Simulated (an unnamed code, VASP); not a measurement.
# CuF in two plane-wave programs, part 2 of 2

One calculation is typed for both programs; each brings its own data sets. How far apart do they land? The cell is generated by rule, not measured, and may not be a known phase. The cell is taken from a series of runs on this material, whose earlier steps may have relaxed, scaled, displaced or heated it; both programs get it as it stands.

VASP 6.6.1 and the unnamed code.

So far. Step 3 (unnamed code: single point, r2SCAN, pair 1): The run ends at a pressure of 6.51 GPa, with forces up to 0.030 eV/Å.

### Step 6. VASP: single point, r2SCAN, pair 2

Level of this step: r2SCAN, no spin polarisation; plane waves and PAW (Cu, F); invented cell (VASP).

With cell and atoms fixed, the geometry can't cause a difference; cores, projectors, grids and the points listed under the comparison can.

Input file INCAR:

```
SYSTEM = CuF
PREC = Accurate
ENCUT = 660
EDIFF = 1E-06
NELM = 120
ISMEAR = 1
SIGMA = 0.15
LREAL = .FALSE.
ALGO = Normal
METAGGA = R2SCAN
LASPH = .TRUE.
NBANDS = 24
LORBIT = 11
LWAVE = .FALSE.
LCHARG = .FALSE.
ISIF = 2
GGA_COMPAT = .FALSE.
LMIXTAU = .TRUE.
KPAR = 2
```

Input file POSCAR:

```
CuF
1.0
    2.7384665451      0.0000000000      0.0000000000
    0.0000000000      2.7384665451      0.0000000000
    0.0000000000      0.0000000000      5.4769330902
Cu F
2 2
Direct
    0.0000000000      0.0000000000      0.0000000000
    0.0000000000      0.0000000000      0.5000000000
    0.5000000000      0.2808992770      0.2500000000
    0.5000000000      0.7191007230      0.7500000000
```

Input file KPOINTS:

```
Automatic mesh
0
Gamma
14 14 8
0 0 0
```

PAW data sets: Cu and F (PBE family, release 64).

Run with:

```console
$ mpirun -np 2 vasp_std
```

Numbers of over 12 decimals in the logs are rounded to 6 here.

Log:

```text
[banner, memory and clock lines left out]
running    2 mpi-ranks, on    1 nodes
[...]
[... a notice as in an earlier step ...]

 LDA part: xc-table for (None), standard interpolation
 POSCAR, INCAR and KPOINTS ok, starting setup
[...]
entering main loop
       N       E                     dE             d eps       ncg     rms          rms(c)
DAV:   1     0.352220401644E+03    0.35222E+03   -0.21675E+04 16504   0.294E+03
DAV:   2     0.499395913804E+01   -0.34723E+03   -0.32805E+03 15640   0.496E+02
DAV:   3    -0.397852721757E+02   -0.44779E+02   -0.43437E+02 19816   0.197E+02
DAV:   4    -0.409874574366E+02   -0.12022E+01   -0.11995E+01 18288   0.337E+01
[...]
DAV:  15    -0.315716272765E+02   -0.66046E-04   -0.32396E-04 20880   0.280E-01    0.101E-02
DAV:  16    -0.315716399073E+02   -0.12631E-04   -0.12226E-05 20208   0.432E-02    0.571E-03
DAV:  17    -0.315716398887E+02    0.18641E-07   -0.10970E-06 10744   0.206E-02
   1 F= -.31571640E+02 E0= -.31572128E+02  d E =0.146389E-02
```

OUTCAR, selected parts (step 6):

```text
  Total        3.8712659      1.5774250      3.5704870      0.0000000      0.0000000      0.0000000
  in kB      151.0119347     61.5328440    139.2790286      0.0000000      0.0000000      0.0000000
  external PRESSURE =     117.2746024 kB  Pullay stress =       0.0000000 kB

 POSITION                                       TOTAL-FORCE (eV/Angst)
 -----------------------------------------------------------------------------------
      0.00000      0.00000      0.00000         0.000000      0.000000      0.000000
      0.00000      0.00000      2.73847         0.000000      0.000000      0.000000
      1.36923      0.76923      1.36923         0.000000      0.304221      0.000000
      1.36923      1.96923      4.10770         0.000000     -0.304221     -0.000000
 -----------------------------------------------------------------------------------
    total drift:                                0.000000      0.000000     -0.000000

  FREE ENERGIE OF THE ION-ELECTRON SYSTEM (eV)
  ---------------------------------------------------
  free  energy   TOTEN  =       -31.5716398887 eV

  energy  without entropy=      -31.5731037808  energy(sigma->0) =      -31.57212785

[... 2 parts as in an earlier step ...]

[... 1 further part left out ...]
[key lines of the parts left out:]
E-fermi :   5.5952
```

The run ends at a pressure of 11.73 GPa, with forces up to 0.30 eV/Å.

### Step 7. The unnamed code: single point, r2SCAN, pair 2

The same cell, functional, mesh and smearing now go to the unnamed code, which takes its cutoff from its data sets.

The cell is taken from a series of runs on this material, whose earlier steps may have relaxed, scaled, displaced or heated it; both programs get it as it stands.

Input file input.yaml:

```yaml
crystal:
  lattice:
    - [2.7384665451, 0.0, 0.0]
    - [0.0, 2.7384665451, 0.0]
    - [0.0, 0.0, 5.4769330902]
  atoms:
    - { symbol: Cu, position: [0.0, 0.0, 0.0] }
    - { symbol: Cu, position: [0.0, 0.0, 0.5] }
    - { symbol: F, position: [0.5, 0.280899277, 0.25] }
    - { symbol: F, position: [0.5, 0.719100723, 0.75] }
kpoints:
  mp_grid: { grid: [14, 14, 8] }
hamiltonian:
  xc: r2scan
scf:
  occupations: { method: methfessel_paxton, width: 0.15 }
output:
  forces: true
  stress: true
  eigenvalues: true
```

Run with:

```console
$ dft run input.yaml --threads 4 --pin off --max-ram 7168MiB --backend cpu --events-out ev --progress --plain --runs-dir out
```

Log:

```text
[...]
Crystal: 4 atoms, lattice volume = 41.073 Å³
Basis set: ecut = 500 eV, 983 PW (Γ), exchange–correlation on 80×80×160 points (64 copies of the dense FFT grid, shifted against one another)
Bands: 32, of which v1, the nominal top of the filled ones, is band 26 counted from 1 (25 counted from 0)
Symmetry: 8 space group operations
[...]
k-points: 320 of 1568
[...]
k-point 0: bands = [... 22 lower, 10.9724, 11.0120, 11.1822, 11.5149, 12.0104, 16.2405, 17.1479, 25.9171, ... 2 higher]
  k-point 1: bands = [... 22 lower, 10.9683, 11.0514, 11.1193, 11.6057, 11.9734, 15.5866, 17.8861, 26.0274, ... 2 higher]
  k-point 2: bands = [... 22 lower, 10.9509, 10.9558, 11.1634, 11.8678, 11.8951, 14.6948, 19.0279, 24.6359, ... 2 higher]
  k-point 319: bands = [... 22 lower, 11.3598, 11.3598, 11.7244, 11.7244, 16.8512, 16.8512, 21.1978, 21.1978, ... 2 higher]
[key lines of the parts left out:]
SCF converged after 9 iterations
Free energy (F): -14879.862643 eV
Fermi energy:    12.041143 eV
P = ⅓ Tr σ = 11.4695 GPa (114.695 kbar)
```

Run time: 11 s. Hardware: 4 threads of Arm Neoverse V1, shared host.

The run ends at a pressure of 11.47 GPa, with forces up to 0.26 eV/Å.

### Step 8. Comparison

What differs besides the data sets and the points named for the pairs above, as far as they apply: the data sets hold 52 valence electrons in the unnamed code (on its default PAW (the set named soft_2) files) and 36 in VASP. Total energies have different zeros and are not compared.

The two programs side by side:

| quantity | unnamed code | VASP | difference |
| --- | --- | --- | --- |
| pressure (GPa) | 11.47 | 11.73 | -0.26 |

Forces (eV/Å; atoms numbered as in POSCAR):

| atom | unnamed code x, y, z | VASP x, y, z |
| --- | --- | --- |
| Cu1 | 0.000, 0.000, 0.000 | 0.000, 0.000, 0.000 |
| Cu2 | 0.000, 0.000, 0.000 | 0.000, 0.000, 0.000 |
| F3 | 0.000, 0.255, 0.000 | 0.000, 0.304, 0.000 |
| F4 | 0.000, -0.255, 0.000 | 0.000, -0.304, 0.000 |

The forces differ by 20 meV/Å r.m.s., which is 16.2 % of the r.m.s. force of 0.124 eV/Å (both taken over all components).

### Step 9. Summary of results

| Item | Value |
| --- | --- |
| r.m.s. force difference (single point, r2SCAN, pair 1) | 15 meV/Å |
| r.m.s. force difference (single point, r2SCAN, pair 2) | 20 meV/Å |

What this shows: The r.m.s. force difference is 20 meV/Å (single point, r2SCAN, pair 2), beyond the 12 meV/Å picked in this series as the mark of a large difference. The data sets hold unlike numbers of valence electrons (52 in the unnamed code and 36 in VASP), so part of the differences may come from the potentials. Single point, r2SCAN, pair 1, VASP with the data sets Cu_sv_GW and F and a cutoff of 770 eV: r.m.s. force difference goes from 15 to 2.8 meV/Å; the difference in pressure goes from -0.27 to 2.1 GPa. What causes the difference of the single point, r2SCAN, pair 2 pair stays open here. How closely two codes agree says nothing of how well the functional describes the real material.

[Lines on the potential files, build, host, timing and source positions are cut from VASP's logs without a mark.]

[Logs are printed without paths, hosts, clocks, repeated set-up lines and the standing remarks that a program may print on its own settings, such as how far it seeks lower states.]

[Hosts, paths, dates, database ids (printed as entryN), source tags and the programs' standing remarks are cut or masked in the printed files.]

[VASP runs that did not converge can be left out without a line of their own.]
